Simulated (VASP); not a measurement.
These are LDA (Ceperley-Alder, Perdew-Zunger), VASP's LDA PAW potentials (set 64) (plane waves; VASP) values and carry that method's errors.

A VASP calculation is set up with these files.

POSCAR:
```
Ba(CdP)2
1
    4.3309400431     0.0000000000     0.0000000000
   -2.1654700215     3.7507041723     0.0000000000
    0.0000000000     0.0000000000     7.4062258496
Ba Cd P
1 2 2
Direct
  0.0000000000   0.0000000000   0.0000000000
  0.6666670000   0.3333330000   0.3692502404
  0.3333330000   0.6666670000   0.6307497596
  0.6666670000   0.3333330000   0.7342974927
  0.3333330000   0.6666670000   0.2657025073
```

### INCAR
```
! general
SYSTEM  =Ba(CdP)2
PREC    =Accurate
ENCUT   =400   ! plane-wave cut-off (eV)
LREAL   =.FALSE.
LASPH   =.TRUE.   ! aspherical one-centre terms

! electronic loop
EDIFF   =1E-8
NELM    =100
ALGO    =Normal   ! blocked Davidson
LMAXMIX =4   ! l cut-off of mixed one-centre charges

! smearing
ISMEAR  =0   ! Gaussian
SIGMA   =0.01

! ions
IBRION  =8
NSW     =1   ! most ionic steps

! output
LWAVE   =.FALSE.
LCHARG  =.FALSE.

! other
LEPSILON=.TRUE.
```

**KPOINTS**
```
Automatic
0
G
8 8 4
```

POTCAR, in this order: Ba_sv Cd P (LDA.64 set). Program: vasp_std.

The resulting files:

OSZICAR:
```
...
RMM:  10    -0.195530392936E+00   -0.21691E-06   -0.24095E-08  9789   0.230E-04    0.196E-05
RMM:  11    -0.195530487863E+00   -0.94927E-07   -0.33433E-08 10427   0.166E-04    0.836E-06
RMM:  12    -0.195530541321E+00   -0.53458E-07   -0.40754E-08  9971   0.142E-04    0.191E-06
RMM:  13    -0.195530540154E+00    0.11671E-08   -0.43496E-08  9797   0.134E-04    0.146E-06
 Linear response progress:
  Degree of freedom:   2/  6
       N       E                     dE             d eps       ncg     rms          rms(c)
RMM:   1    -0.225628000969E+00   -0.22563E+00    0.30751E-01  4163   0.207E+00
RMM:   2    -0.232479964431E+00   -0.68520E-02   -0.33793E-02  3161   0.536E-01    0.101E-01
RMM:   3    -0.233181249470E+00   -0.70129E-03   -0.19828E-03  3680   0.153E-01    0.672E-02
RMM:   4    -0.233370733276E+00   -0.18948E-03   -0.24841E-04  3745   0.589E-02    0.226E-02
RMM:   5    -0.233503698393E+00   -0.13297E-03   -0.30183E-05  3693   0.210E-02    0.623E-03
RMM:   6    -0.233552872947E+00   -0.49175E-04   -0.49022E-06  3970   0.682E-03    0.206E-03
RMM:   7    -0.233568802538E+00   -0.15930E-04   -0.14821E-06  4086   0.254E-03    0.572E-04
RMM:   8    -0.233569294590E+00   -0.49205E-06   -0.13971E-06  4221   0.908E-04    0.129E-04
RMM:   9    -0.233569809194E+00   -0.51460E-06   -0.19747E-07  4125   0.398E-04    0.568E-05
RMM:  10    -0.233569798141E+00    0.11053E-07   -0.33750E-07  4330   0.212E-04    0.170E-05
RMM:  11    -0.233569594214E+00    0.20393E-06   -0.27381E-07  4283   0.146E-04    0.928E-06
RMM:  12    -0.233569643665E+00   -0.49451E-07   -0.21987E-07  4257   0.119E-04    0.294E-06
RMM:  13    -0.233569654144E+00   -0.10479E-07   -0.27223E-07  4164   0.110E-04    0.156E-06
RMM:  14    -0.233569655087E+00   -0.94286E-09   -0.21939E-07  3507   0.106E-04    0.395E-07
RMM:  15    -0.233569654169E+00    0.91761E-09   -0.23230E-07  2883   0.105E-04    0.306E-07
RMM:  16    -0.233569653479E+00    0.69052E-09   -0.20202E-07  2722   0.104E-04    0.149E-07
RMM:  17    -0.233569652885E+00    0.59306E-09   -0.23965E-07  2631   0.104E-04    0.802E-08
 Linear response progress:
  Degree of freedom:   3/  6
       N       E                     dE             d eps       ncg     rms          rms(c)
RMM:   1    -0.431170875222E+00   -0.43117E+00   -0.22164E-01 11708   0.281E+00
RMM:   2    -0.430612338637E+00    0.55854E-03   -0.20715E-03 10286   0.299E-01    0.103E-01
RMM:   3    -0.430336497656E+00    0.27584E-03   -0.10266E-04 11632   0.406E-02    0.605E-02
RMM:   4    -0.430026654163E+00    0.30984E-03   -0.35811E-05 10596   0.271E-02    0.528E-03
RMM:   5    -0.430033597996E+00   -0.69438E-05   -0.50205E-06 13218   0.648E-03    0.190E-03
RMM:   6    -0.430060974267E+00   -0.27376E-04   -0.12821E-06 12387   0.378E-03    0.533E-04
RMM:   7    -0.430055788700E+00    0.51856E-05   -0.55573E-07 13736   0.128E-03    0.280E-04
RMM:   8    -0.430058452759E+00   -0.26641E-05   -0.34132E-07 16217   0.499E-04    0.460E-05
RMM:   9    -0.430057989129E+00    0.46363E-06   -0.81086E-08 17978   0.216E-04    0.170E-05
RMM:  10    -0.430058010809E+00   -0.21680E-07   -0.71771E-08 17972   0.157E-04    0.823E-06
RMM:  11    -0.430057983423E+00    0.27386E-07   -0.69495E-08 18167   0.142E-04    0.195E-06
RMM:  12    -0.430057979195E+00    0.42284E-08   -0.63514E-08 17858   0.136E-04    0.181E-06
 Linear response progress:
  Degree of freedom:   4/  6
       N       E                     dE             d eps       ncg     rms          rms(c)
RMM:   1    -0.441201193461E+00   -0.44120E+00   -0.21861E-01  3184   0.279E+00
RMM:   2    -0.440529991437E+00    0.67120E-03   -0.19816E-03  2723   0.287E-01    0.103E-01
RMM:   3    -0.440209385030E+00    0.32061E-03   -0.20407E-04  2973   0.584E-02    0.572E-02
RMM:   4    -0.439932930382E+00    0.27645E-03   -0.12641E-04  3217   0.377E-02    0.174E-02
RMM:   5    -0.439873627845E+00    0.59303E-04   -0.94751E-06  3102   0.141E-02    0.489E-03
RMM:   6    -0.439876743638E+00   -0.31158E-05   -0.12096E-06  3528   0.373E-03    0.200E-03
RMM:   7    -0.439883435919E+00   -0.66923E-05   -0.16612E-07  3545   0.148E-03    0.352E-04
RMM:   8    -0.439884145981E+00   -0.71006E-06   -0.86336E-08  3938   0.427E-04    0.112E-04
RMM:   9    -0.439884403043E+00   -0.25706E-06   -0.99501E-08  3985   0.205E-04    0.311E-05
RMM:  10    -0.439884327290E+00    0.75753E-07    0.34080E-10  4129   0.108E-04    0.107E-05
RMM:  11    -0.439884353382E+00   -0.26092E-07    0.27949E-08  4198   0.804E-05    0.304E-06
RMM:  12    -0.439884357269E+00   -0.38873E-08    0.12837E-08  4201   0.705E-05    0.768E-07
 Linear response progress:
  Degree of freedom:   5/  6
       N       E                     dE             d eps       ncg     rms          rms(c)
RMM:   1    -0.528706249316E-01   -0.52871E-01    0.16656E-02 17854   0.107E+00
RMM:   2    -0.498878734813E-01    0.29828E-02   -0.37216E-03 10944   0.281E-01    0.127E-01
RMM:   3    -0.500746029356E-01   -0.18673E-03   -0.37701E-04 11786   0.797E-02    0.665E-02
RMM:   4    -0.503614738394E-01   -0.28687E-03   -0.18737E-04 12043   0.542E-02    0.126E-02
RMM:   5    -0.503310537778E-01    0.30420E-04   -0.12903E-05 13182   0.155E-02    0.489E-03
RMM:   6    -0.503304167290E-01    0.63705E-06   -0.22475E-05 14727   0.482E-03    0.231E-03
RMM:   7    -0.503415125021E-01   -0.11096E-04   -0.41328E-06 13817   0.240E-03    0.791E-04
RMM:   8    -0.503411450016E-01    0.36750E-06    0.61205E-06 16465   0.835E-04    0.124E-04
RMM:   9    -0.503412211921E-01   -0.76191E-07   -0.19065E-07 17687   0.296E-04    0.546E-05
RMM:  10    -0.503410666540E-01    0.15454E-06    0.47907E-07 17706   0.149E-04    0.178E-05
RMM:  11    -0.503410777505E-01   -0.11096E-07   -0.19478E-07 18523   0.101E-04    0.568E-06
RMM:  12    -0.503410555977E-01    0.22153E-07    0.10019E-07 18045   0.867E-05    0.187E-06
RMM:  13    -0.503410634788E-01   -0.78811E-08   -0.25822E-08 17746   0.816E-05    0.188E-06
 Linear response progress:
  Degree of freedom:   6/  6
       N       E                     dE             d eps       ncg     rms          rms(c)
RMM:   1    -0.618723593010E-01   -0.61872E-01    0.91176E-03  4317   0.102E+00
RMM:   2    -0.586783437409E-01    0.31940E-02   -0.31670E-03  2975   0.256E-01    0.163E-01
RMM:   3    -0.587461866564E-01   -0.67843E-04   -0.60156E-04  3109   0.912E-02    0.790E-02
RMM:   4    -0.589228189678E-01   -0.17663E-03   -0.26511E-04  3249   0.501E-02    0.238E-02
RMM:   5    -0.589181219612E-01    0.46970E-05   -0.32159E-05  3368   0.211E-02    0.787E-03
RMM:   6    -0.589324511986E-01   -0.14329E-04   -0.54959E-06  3666   0.638E-03    0.361E-03
RMM:   7    -0.589300195235E-01    0.24317E-05    0.45025E-07  3692   0.273E-03    0.957E-04
RMM:   8    -0.589310844980E-01   -0.10650E-05   -0.36834E-06  3900   0.896E-04    0.233E-04
RMM:   9    -0.589320151519E-01   -0.93065E-06   -0.11120E-06  4000   0.384E-04    0.871E-05
RMM:  10    -0.589321211319E-01   -0.10598E-06    0.12833E-06  4221   0.175E-04    0.309E-05
RMM:  11    -0.589320763197E-01    0.44812E-07    0.20692E-08  4258   0.103E-04    0.136E-05
RMM:  12    -0.589320700097E-01    0.63100E-08   -0.11422E-07  4399   0.760E-05    0.436E-06
RMM:  13    -0.589320785608E-01   -0.85511E-08   -0.12307E-07  4276   0.661E-05    0.178E-06
RMM:  14    -0.589320800248E-01   -0.14640E-08   -0.17043E-07  4049   0.630E-05    0.348E-07
RMM:  15    -0.589320798959E-01    0.12888E-09   -0.10906E-07  3233   0.615E-05    0.177E-07
RMM:  16    -0.589320801989E-01   -0.30297E-09   -0.67606E-08  2501   0.612E-05    0.796E-08
 Linear response finished
```

### OUTCAR
```
------------------------ aborting loop because EDIFF is reached ----------------------------------------

 HEAD OF MICROSCOPIC STATIC DIELECTRIC TENSOR (INDEPENDENT PARTICLE, excluding Hartree and local field effects)
 ------------------------------------------------------
          16.585598     0.000000     0.000000
           0.000000    16.585599    -0.000000
          -0.000000    -0.000000    14.481411
 ------------------------------------------------------

 MACROSCOPIC STATIC DIELECTRIC TENSOR (including local field effects in DFT)
 ------------------------------------------------------
          15.748794     0.000000     0.000000
           0.000000    15.748794     0.000000
          -0.000000     0.000000    13.127960
 ------------------------------------------------------

 PIEZOELECTRIC TENSOR (including local field effects)  for field in x, y, z        (e  Angst)
          XX          YY          ZZ          XY          YZ          ZX
  --------------------------------------------------------------------------------
  x     0.00000     0.00000     0.00000     0.00000     0.00000     0.00000
  y     0.00000     0.00000     0.00000     0.00000     0.00000     0.00000
  z     0.00000     0.00000     0.00000     0.00000     0.00000     0.00000

 PIEZOELECTRIC TENSOR (including local field effects)  for field in x, y, z        (C/m^2)
          XX          YY          ZZ          XY          YZ          ZX
  --------------------------------------------------------------------------------
  x     0.00000     0.00000     0.00000     0.00000     0.00000     0.00000
  y     0.00000     0.00000     0.00000     0.00000     0.00000     0.00000
  z     0.00000     0.00000     0.00000     0.00000     0.00000     0.00000

 BORN EFFECTIVE CHARGES (including local field effects) (in |e|, cummulative output)
 ---------------------------------------------------------------------------------
 ion    1
    1     2.53260     0.00000     0.00000
    2     0.00000     2.53260     0.00000
    3     0.00000     0.00000     4.03355
 ion    2
    1     2.13996     0.00000     0.00000
    2     0.00000     2.13996     0.00000
    3    -0.00000     0.00000     1.64398
 ion    3
    1     2.13996     0.00000     0.00000
    2     0.00000     2.13996     0.00000
    3     0.00000     0.00000     1.64398
 ion    4
    1    -3.40626    -0.00000    -0.00000
    2    -0.00000    -3.40626    -0.00000
    3     0.00000    -0.00000    -3.66076
 ion    5
    1    -3.40626    -0.00000     0.00000
    2    -0.00000    -3.40626    -0.00000
    3     0.00000    -0.00000    -3.66076

   1 f  =    8.024476 THz    50.419272 2PiTHz  267.667719 cm-1    33.186553 meV
             X         Y         Z           dx          dy          dz
      0.000000  0.000000  0.000000     0.000000   -0.000000    0.000000
      2.165472  1.250233  2.734751     0.000000   -0.000000    0.069872
     -0.000002  2.500471  4.671475    -0.000000    0.000000   -0.069872
      2.165472  1.250233  5.438373     0.000000   -0.000000   -0.703646
     -0.000002  2.500471  1.967853    -0.000000    0.000000    0.703646

   2 f  =    7.479194 THz    46.993162 2PiTHz  249.479061 cm-1    30.931447 meV
             X         Y         Z           dx          dy          dz
      0.000000  0.000000  0.000000     0.000000    0.000000   -0.000000
      2.165472  1.250233  2.734751     0.000094    0.272947   -0.000000
     -0.000002  2.500471  4.671475    -0.000094   -0.272947    0.000000
      2.165472  1.250233  5.438373     0.000224    0.652303   -0.000000
     -0.000002  2.500471  1.967853    -0.000224   -0.652303    0.000000

   3 f  =    7.479194 THz    46.993162 2PiTHz  249.479056 cm-1    30.931447 meV
             X         Y         Z           dx          dy          dz
      0.000000  0.000000  0.000000     0.000000    0.000000    0.000000
      2.165472  1.250233  2.734751    -0.272947    0.000094   -0.000000
     -0.000002  2.500471  4.671475     0.272947   -0.000094   -0.000000
      2.165472  1.250233  5.438373    -0.652303    0.000224    0.000000
     -0.000002  2.500471  1.967853     0.652303   -0.000224    0.000000

   4 f  =    7.015496 THz    44.079660 2PiTHz  234.011749 cm-1    29.013746 meV
             X         Y         Z           dx          dy          dz
      0.000000  0.000000  0.000000    -0.000054   -0.157781    0.000000
      2.165472  1.250233  2.734751    -0.000087   -0.254285   -0.000000
     -0.000002  2.500471  4.671475    -0.000087   -0.254285    0.000000
      2.165472  1.250233  5.438373     0.000224    0.650301    0.000000
     -0.000002  2.500471  1.967853     0.000224    0.650301   -0.000000

   5 f  =    7.015496 THz    44.079659 2PiTHz  234.011744 cm-1    29.013745 meV
             X         Y         Z           dx          dy          dz
      0.000000  0.000000  0.000000    -0.157781    0.000054   -0.000000
      2.165472  1.250233  2.734751    -0.254285    0.000087   -0.000000
     -0.000002  2.500471  4.671475    -0.254285    0.000087   -0.000000
      2.165472  1.250233  5.438373     0.650301   -0.000224    0.000000
     -0.000002  2.500471  1.967853     0.650301   -0.000224    0.000000

   6 f  =    5.656354 THz    35.539921 2PiTHz  188.675666 cm-1    23.392791 meV
             X         Y         Z           dx          dy          dz
      0.000000  0.000000  0.000000    -0.000000    0.000000    0.012393
      2.165472  1.250233  2.734751    -0.000000    0.000000    0.324927
     -0.000002  2.500471  4.671475    -0.000000    0.000000    0.324927
      2.165472  1.250233  5.438373     0.000000   -0.000000   -0.627969
     -0.000002  2.500471  1.967853     0.000000   -0.000000   -0.627969

   7 f  =    3.869663 THz    24.313809 2PiTHz  129.078059 cm-1    16.003632 meV
             X         Y         Z           dx          dy          dz
      0.000000  0.000000  0.000000    -0.000000    0.000000   -0.821469
      2.165472  1.250233  2.734751    -0.000000   -0.000000    0.361381
     -0.000002  2.500471  4.671475    -0.000000    0.000000    0.361381
      2.165472  1.250233  5.438373     0.000000    0.000000    0.178882
     -0.000002  2.500471  1.967853     0.000000   -0.000000    0.178882

   8 f  =    3.222807 THz    20.249495 2PiTHz  107.501277 cm-1    13.328454 meV
...
```
(Selected blocks of OUTCAR.)

File OUTCAR:
```
 val. band max:        3.4472289795   @ k =   0.0000   0.0000   0.0000

 cond. band min:       4.1133036955   @ k =   0.0000   0.0000   0.5000


 Fermi energy:         3.5339721493

 k-point     1 :       0.0000    0.0000    0.0000
  band No.  band energies     occupation
      1     -23.8646      2.00000
      2      -9.6902      2.00000
      3      -8.9586      2.00000
      4      -8.9586      2.00000
      5      -7.4809      2.00000
      6      -6.6899      2.00000
      7      -5.4420      2.00000
      8      -5.4420      2.00000
      9      -5.4205      2.00000
     10      -5.4205      2.00000
     11      -5.0461      2.00000
     12      -5.0461      2.00000
     13      -4.9145      2.00000
     14      -4.7099      2.00000
     15      -4.7099      2.00000
     16      -4.2816      2.00000
     17      -1.0915      2.00000
     18       2.1791      2.00000
     19       2.1791      2.00000
     20       3.3317      2.00000
     21       3.4472      2.00000
     22       3.4472      2.00000
     23       4.2240      0.00000
     24       4.3354      0.00000
     25       5.2722      0.00000
     26       6.1191      0.00000

 k-point     2 :       0.1250    0.0000    0.0000
  band No.  band energies     occupation
      1     -23.8572      2.00000
      2      -9.6397      2.00000
      3      -9.1162      2.00000
      4      -8.9810      2.00000
      5      -7.3254      2.00000
      6      -6.7161      2.00000
      7      -5.4228      2.00000
      8      -5.4195      2.00000
      9      -5.3921      2.00000
     10      -5.3833      2.00000
     11      -5.0667      2.00000
     12      -5.0475      2.00000
     13      -4.9147      2.00000
     14      -4.7569      2.00000
     15      -4.7134      2.00000
     16      -4.2369      2.00000
     17      -0.8821      2.00000
     18       1.4217      2.00000
     19       2.0867      2.00000
     20       2.3066      2.00000
     21       3.1072      2.00000
     22       3.1257      2.00000
...
```

The dielectric response may not be converged in the k-mesh; for small gaps it tends to come out too large. Unless said otherwise, spin-orbit coupling is left out, though it shifts the bands of the heavy elements here.

The structure comes from a computed database's BaCd2P2 entry (P-3m1); how it stands against other phases isn't given here. It was relaxed first, which changed the volume by -7 %.
